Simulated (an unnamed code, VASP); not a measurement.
# Ge7F2 in two plane-wave programs, part 2 of 3

Aim: how closely do two programs agree when they are given the same cell, functional and k mesh? Of the first pair: The structure shown is the start of the unnamed-code relaxation below; VASP solves that cell, so the two are compared at the walk's first step.

VASP 6.6.1 and the unnamed code.

So far: The structure; the unnamed code: relaxation, PBEsol.

### Step 3. VASP: single point, PBEsol, start cell, pair 1

Level of this step: PBEsol; plane waves and PAW (Ge_d, F) (VASP).

The same cell, functional, mesh and smearing now go to VASP, with its own data sets.

Lines of VASP's logs that name or quote its potential files are left out.

The input, INCAR:

```
SYSTEM = Ge7F2
PREC = Accurate
ENCUT = 520
EDIFF = 1E-06
NELM = 120
ISMEAR = -1
SIGMA = 0.02
LREAL = .FALSE.
ALGO = Normal
GGA = PS
NBANDS = 138
LORBIT = 11
LWAVE = .FALSE.
LCHARG = .FALSE.
ISIF = 2
LDIPOL = .TRUE.
IDIPOL = 3
DIPOL = 0.5 0.5 0.5
LVHAR = .TRUE.
LASPH = .TRUE.
GGA_COMPAT = .FALSE.
EFERMI = MIDGAP
NELMDL = -8
KPAR = 4
```

The input, POSCAR:

```
Ge7F2
1.0
    4.0008101680      0.0000000000      0.0000000000
    0.0000000000      5.6580000000      0.0000000000
    0.0000000000      0.0000000000     56.7000000000
Ge F
14 4
Direct
    0.0000000000      0.0000000000      0.3941584656
    0.0000000000      0.7500000000      0.4294389771
    0.5000000000      0.5000000000      0.4294389771
    0.5000000000      0.2500000000      0.3941584656
    0.0000000000      0.0000000000      0.4647194885
    0.0000000000      0.7500000000      0.5000000000
    0.5000000000      0.5000000000      0.5000000000
    0.5000000000      0.2500000000      0.4647194885
    0.0000000000      0.0000000000      0.5352805115
    0.0000000000      0.7500000000      0.5705610229
    0.5000000000      0.5000000000      0.5705610229
    0.5000000000      0.2500000000      0.5352805115
    0.0000000000      0.0000000000      0.6058415344
    0.5000000000      0.2500000000      0.6058415344
    0.0000000000      0.8276010958      0.3698291711
    0.5000000000      0.4223989042      0.3698291711
    0.0000000000      0.8276010958      0.6301708289
    0.5000000000      0.4223989042      0.6301708289
```

The input, KPOINTS:

```
Automatic mesh
0
Gamma
6 4 1
0 0 0
```

Potentials, in the order of the species: Ge_d and F (PBE family, release 64).

Run with:

```sh
> mpirun -np 4 vasp_std
```

Numbers of over 12 decimals in the logs are rounded to 6 here.

The program printed:

```text
[banner, memory and clock lines left out]
running    4 mpi-ranks, on    1 nodes
 distrk:  each k-point on    1 cores,    4 groups
 distr:  one band on    1 cores,    1 groups

 POSCAR found type information on POSCAR GeF
 POSCAR found :  2 types and      18 ions
|                                                                             |
|               ----> ADVICE to this user running VASP <----                  |
|                                                                             |
|     You have a (more or less) 'large supercell' and for larger cells it     |
|     might be more efficient to use real-space projection operators.         |
|     Therefore, try LREAL= Auto in the INCAR file.                           |
|     Mind: For very accurate calculation, you might also keep the            |
|     reciprocal projection scheme (i.e. LREAL=.FALSE.).                      |
|                                                                             |

|                                                                             |
|               ----> ADVICE to this user running VASP <----                  |
|                                                                             |
|     You enforced a specific xc type in the INCAR file but a different       |
|     [... a line on the potential file left out ...]
|     I HOPE YOU KNOW WHAT YOU ARE DOING!                                     |
|                                                                             |

 LDA part: xc-table for (Slater+PW92), standard interpolation
|                                                                             |
|           W    W    AA    RRRRR   N    N  II  N    N   GGGG   !!!           |
|           W    W   A  A   R    R  NN   N  II  NN   N  G    G  !!!           |
|           W    W  A    A  R    R  N N  N  II  N N  N  G       !!!           |
|           W WW W  AAAAAA  RRRRR   N  N N  II  N  N N  G  GGG   !            |
|           WW  WW  A    A  R   R   N   NN  II  N   NN  G    G                |
|           W    W  A    A  R    R  N    N  II  N    N   GGGG   !!!           |
|                                                                             |
|     One of the lattice vectors is very long (>50 A), but AMIN is rather     |
|     large. This can spoil convergence since charge sloshing might occur     |
|     along the long lattice vector. If problems with convergence are         |
|     observed, try to decrease AMIN to a smaller value (e.g. 0.01).          |
|     Note: This warning only applies if the self-consistency cycle is        |
|     used.                                                                   |
|                                                                             |

 POSCAR, INCAR and KPOINTS ok, starting setup
 FFT: planning ... GRIDC
 FFT: planning ... GRID_SOFT
 FFT: planning ... GRID
 WAVECAR not read
 entering main loop
       N       E                     dE             d eps       ncg     rms          rms(c)
DAV:   1     0.284555203033E+04    0.28456E+04   -0.10612E+05  4166   0.246E+03
DAV:   2     0.517961346487E+03   -0.23276E+04   -0.22366E+04  4240   0.640E+02
DAV:   3    -0.282659514881E+02   -0.54623E+03   -0.53178E+03  4600   0.242E+02
DAV:   4    -0.883715124104E+02   -0.60106E+02   -0.59328E+02  3888   0.880E+01
DAV:   5    -0.907042235609E+02   -0.23327E+01   -0.23262E+01  4144   0.189E+01
DAV:   6    -0.907981190708E+02   -0.93896E-01   -0.93847E-01  4624   0.372E+00
DAV:   7    -0.908010646303E+02   -0.29456E-02   -0.29449E-02  4574   0.588E-01
DAV:   8    -0.908012315540E+02   -0.16692E-03   -0.16692E-03  4856   0.120E-01    0.133E+01
DAV:   9    -0.873076563767E+02    0.34936E+01   -0.82786E+00  4862   0.219E+01    0.668E+00
DAV:  10    -0.872787251964E+02    0.28931E-01   -0.36969E+00  3734   0.107E+01    0.392E+00
DAV:  11    -0.872123622867E+02    0.66363E-01   -0.11356E+00  4422   0.132E+01    0.167E+00
DAV:  12    -0.871441325629E+02    0.68230E-01   -0.33989E-01  4718   0.770E+00    0.291E-01
DAV:  13    -0.871596084331E+02   -0.15476E-01   -0.13228E-01  3658   0.190E+00    0.364E-01
DAV:  14    -0.871613583076E+02   -0.17499E-02   -0.20894E-02  4114   0.187E+00    0.101E-01
[...]
DAV:  22    -0.871643627788E+02   -0.58765E-04   -0.30082E-06  2656   0.162E-02    0.194E-03
DAV:  23    -0.871644331887E+02   -0.70410E-04   -0.74897E-06  2698   0.116E-02    0.206E-03
DAV:  24    -0.871644423671E+02   -0.91785E-05   -0.65239E-07  2386   0.129E-02    0.127E-03
DAV:  25    -0.871644549952E+02   -0.12628E-04   -0.53379E-07  2374   0.117E-02    0.532E-04
DAV:  26    -0.871644595907E+02   -0.45955E-05   -0.19850E-07  2282   0.644E-03    0.822E-04
DAV:  27    -0.871644627567E+02   -0.31660E-05   -0.99500E-08  2158   0.234E-03    0.528E-04
DAV:  28    -0.871644644440E+02   -0.16874E-05   -0.50307E-08  2152   0.348E-03    0.197E-04
DAV:  29    -0.871644649915E+02   -0.54748E-06   -0.11645E-08  2014   0.194E-03
   1 F= -.87164465E+02 E0= -.87164463E+02  d E =-.364441E-05
```

From OUTCAR (step 3):

```text
ion  position               nearest neighbor table
   1  0.000  0.000  0.394-  15 1.69   2 2.45   4 2.45   4 2.45
   2  0.000  0.750  0.429-   5 2.45   1 2.45   3 2.45   3 2.45
   3  0.500  0.500  0.429-   8 2.45   4 2.45   2 2.45   2 2.45
   4  0.500  0.250  0.394-  16 1.69   3 2.45   1 2.45   1 2.45
   5  0.000  0.000  0.465-   2 2.45   6 2.45   8 2.45   8 2.45
   6  0.000  0.750  0.500-   5 2.45   9 2.45   7 2.45   7 2.45
   7  0.500  0.500  0.500-   8 2.45  12 2.45   6 2.45   6 2.45
   8  0.500  0.250  0.465-   3 2.45   7 2.45   5 2.45   5 2.45
   9  0.000  0.000  0.535-  10 2.45   6 2.45  12 2.45  12 2.45
  10  0.000  0.750  0.571-   9 2.45  13 2.45  11 2.45  11 2.45
  11  0.500  0.500  0.571-  12 2.45  14 2.45  10 2.45  10 2.45
  12  0.500  0.250  0.535-  11 2.45   7 2.45   9 2.45   9 2.45
  13  0.000  0.000  0.606-  17 1.69  10 2.45  14 2.45  14 2.45
  14  0.500  0.250  0.606-  18 1.69  11 2.45  13 2.45  13 2.45
  15  0.000  0.828  0.370-   1 1.69
  16  0.500  0.422  0.370-   4 1.69
  17  0.000  0.828  0.630-  13 1.69
  18  0.500  0.422  0.630-  14 1.69

  LATTYP: Found a simple orthorhombic cell.
 ALAT       =     4.0008101680
 B/A-ratio  =     1.4142135624
 C/A-ratio  =    14.1721295485

 Subroutine GETGRP returns: Found  8 space group operations
 (whereof  4 operations were pure point group operations)

The static configuration has the point symmetry C_2v.
 The point group associated with its full space group is D_2h.

 Found     12 irreducible k-points:

   k-points           NKPTS =     12   k-points in BZ     NKDIM =     12   number of bands    NBANDS=    138

   dimension x,y,z NGX =    30 NGY =   42 NGZ =  432
   dimension x,y,z NGXF=    60 NGYF=   84 NGZF=  864

   ENCUT  =  520.0 eV  38.22 Ry    6.18 a.u.   7.44 10.52105.42*2*pi/ulx,y,z

   NELECT =     224.0000    total number of electrons

 k-points in reciprocal lattice and weights: Automatic mesh
   0.00000000  0.00000000  0.00000000       0.042
   0.16666667  0.00000000  0.00000000       0.083
   0.33333333  0.00000000  0.00000000       0.083
   0.50000000  0.00000000  0.00000000       0.042
   0.00000000  0.25000000  0.00000000       0.083
   0.16666667  0.25000000  0.00000000       0.167
   0.33333333  0.25000000  0.00000000       0.167
   0.50000000  0.25000000  0.00000000       0.083
   0.00000000  0.50000000  0.00000000       0.042
   0.16666667  0.50000000  0.00000000       0.083
   0.33333333  0.50000000  0.00000000       0.083
   0.50000000  0.50000000  0.00000000       0.042

 dipolmoment           0.000000      0.000000      0.000000 electrons x Angstroem

 average (electrostatic) potential at core
       1 -82.6220       2 -82.4437       3 -82.4437       4 -82.6220       5 -82.5026
       6 -82.5258       7 -82.5258       8 -82.5026       9 -82.5026      10 -82.4437
      11 -82.4437      12 -82.5026      13 -82.6220      14 -82.6220      15 -83.3372
      16 -83.3372      17 -83.3372      18 -83.3372

 E-fermi :  -3.2610

 k-point     1 :       0.0000    0.0000    0.0000
  band No.  band energies     occupation
    ...
    108      -4.5872      2.00000
    109      -4.1318      2.00000
    110      -3.9750      2.00000
    111      -3.5580      2.00000
    112      -3.4445      1.99979
    113      -3.0673      0.00012
    114      -2.6756      0.00000
    115      -2.3212      0.00000
    116      -2.0727      0.00000
    117      -1.8525      0.00000
    ...

 k-point     2 :       0.1667    0.0000    0.0000
  band No.  band energies     occupation
    ...
    108      -5.5051      2.00000
    109      -5.0455      2.00000
    110      -4.9483      2.00000
    111      -4.5902      2.00000
    112      -4.3679      2.00000
    113      -2.2747      0.00000
    114      -1.9281      0.00000
    115      -1.7557      0.00000
    116      -1.5069      0.00000
    117      -1.2949      0.00000
    ...

 k-point     3 :       0.3333    0.0000    0.0000
  band No.  band energies     occupation
    ...
    108      -6.0214      2.00000
    109      -5.6325      2.00000
    110      -5.4751      2.00000
    111      -5.4489      2.00000
    112      -4.7273      2.00000
    113      -2.5385      0.00000
    114      -2.5303      0.00000
    115      -1.9135      0.00000
    116      -1.5071      0.00000
    117      -1.4954      0.00000
    ...

  Total        3.2371584      5.1295842      7.7753822      0.0000000      0.0000000      0.0000000
  in kB        4.0409231      6.4032255      9.7059574      0.0000000      0.0000000      0.0000000
  external PRESSURE =       6.7167020 kB  Pullay stress =       0.0000000 kB

  energy-cutoff  :      520.00
  volume of cell :     1283.49
      direct lattice vectors                 reciprocal lattice vectors
     4.000810168  0.000000000  0.000000000     0.249949375  0.000000000  0.000000000
     0.000000000  5.658000000  0.000000000     0.000000000  0.176740898  0.000000000
     0.000000000  0.000000000 56.700000000     0.000000000  0.000000000  0.017636684

 POSITION                                       TOTAL-FORCE (eV/Angst)
 -----------------------------------------------------------------------------------
      0.00000      0.00000     22.34878         0.000000      1.306323      1.355724
      0.00000      4.24350     24.34919         0.000000     -0.039460      0.046286
      2.00041      2.82900     24.34919        -0.000000      0.039460      0.046286
      2.00041      1.41450     22.34878        -0.000000     -1.306323      1.355724
      0.00000      0.00000     26.34959        -0.000000      0.035127     -0.017262
      0.00000      4.24350     28.35000        -0.000000     -0.020507      0.000000
      2.00041      2.82900     28.35000        -0.000000      0.020507      0.000000
      2.00041      1.41450     26.34959         0.000000     -0.035127     -0.017262
      0.00000      0.00000     30.35041        -0.000000      0.035127      0.017262
      0.00000      4.24350     32.35081         0.000000     -0.039460     -0.046286
      2.00041      2.82900     32.35081        -0.000000      0.039460     -0.046286
      2.00041      1.41450     30.35041         0.000000     -0.035127      0.017262
      0.00000      0.00000     34.35122        -0.000000      1.306323     -1.355724
      2.00041      1.41450     34.35122        -0.000000     -1.306323     -1.355724
      0.00000      4.68257     20.96931        -0.000000     -1.057506     -1.395071
      2.00041      2.38993     20.96931         0.000000      1.057506     -1.395071
      0.00000      4.68257     35.73069        -0.000000     -1.057506      1.395071
      2.00041      2.38993     35.73069         0.000000      1.057506      1.395071
 -----------------------------------------------------------------------------------
    total drift:                                0.000000      0.000000      0.000000

  FREE ENERGIE OF THE ION-ELECTRON SYSTEM (eV)
  ---------------------------------------------------
  free  energy   TOTEN  =       -87.1644649915 eV

  energy  without entropy=      -87.1644613471  energy(sigma->0) =      -87.16446317

 vacuum level on the upper side and lower side of the slab         2.992         2.992

 total charge
# of ion       s       p       d       tot
------------------------------------------
    1        1.109   1.265  10.161  12.535
    2        1.126   1.270  10.022  12.418
    3        1.126   1.270  10.022  12.418
    4        1.109   1.265  10.161  12.535
    5        1.125   1.260  10.024  12.409
    6        1.126   1.258  10.024  12.408
    7        1.126   1.258  10.024  12.408
    8        1.125   1.260  10.024  12.409
    9        1.125   1.260  10.024  12.409
   10        1.126   1.270  10.022  12.418
   11        1.126   1.270  10.022  12.418
   12        1.125   1.260  10.024  12.409
   13        1.109   1.265  10.161  12.535
   14        1.109   1.265  10.161  12.535
   15        1.748   4.336   0.000   6.083
   16        1.748   4.336   0.000   6.083
   17        1.748   4.336   0.000   6.083
   18        1.748   4.336   0.000   6.083
--------------------------------------------------
tot         22.683  35.038 140.877 198.598

[... 3 further parts left out ...]
```

### Step 4. Comparison

Known differences besides the potentials themselves: the unnamed code cuts the interaction across the vacuum, VASP repeats the sheet with a dipole correction (LDIPOL); the cutoff is 420 eV in the unnamed code and 520 eV in VASP; the unnamed code makes its cores anew for this functional, VASP keeps those of its PBE data sets. Total energies have different zeros and are not compared.

Forces on 7 of the 18 atoms, those with the largest forces and the largest differences (eV/Å; atoms numbered as in POSCAR):

```
atom        unnamed x, y, z           VASP x, y, z
 Ge1    0.000, 1.243, 1.270    0.000, 1.306, 1.356
 Ge4   0.000, -1.243, 1.270   0.000, -1.306, 1.356
Ge13   0.000, 1.243, -1.270   0.000, 1.306, -1.356
Ge14  0.000, -1.243, -1.270  0.000, -1.306, -1.356
 F15  0.000, -0.995, -1.310  0.000, -1.058, -1.395
 F16   0.000, 0.995, -1.310   0.000, 1.058, -1.395
 F18    0.000, 0.995, 1.310    0.000, 1.058, 1.395
```

The forces differ by 41 meV/Å r.m.s., which is 5.8 % of the r.m.s. force of 0.700 eV/Å (both taken over all components). Where the cell holds vacuum, a pressure given here is an average over it and none of the material.

### Step 5. The unnamed code: relaxation, PBEsol

This run makes the geometry at which the two programs are then compared.

The structure compared here is the end of the unnamed-code relaxation.

This is the run of step 2 again, met here at its other cell.

[end of part 2 of 3]

[Lines on the potential files, build, host, timing and source positions are cut from VASP's logs without a mark.]

[Logs are printed without paths, hosts, clocks, repeated set-up lines and the standing remarks that a program may print on its own settings, such as how far it seeks lower states.]

[Hosts, paths, dates, database ids (printed as entryN), source tags and the programs' standing remarks are cut or masked in the printed files.]

[VASP runs that did not converge can be left out without a line of their own.]
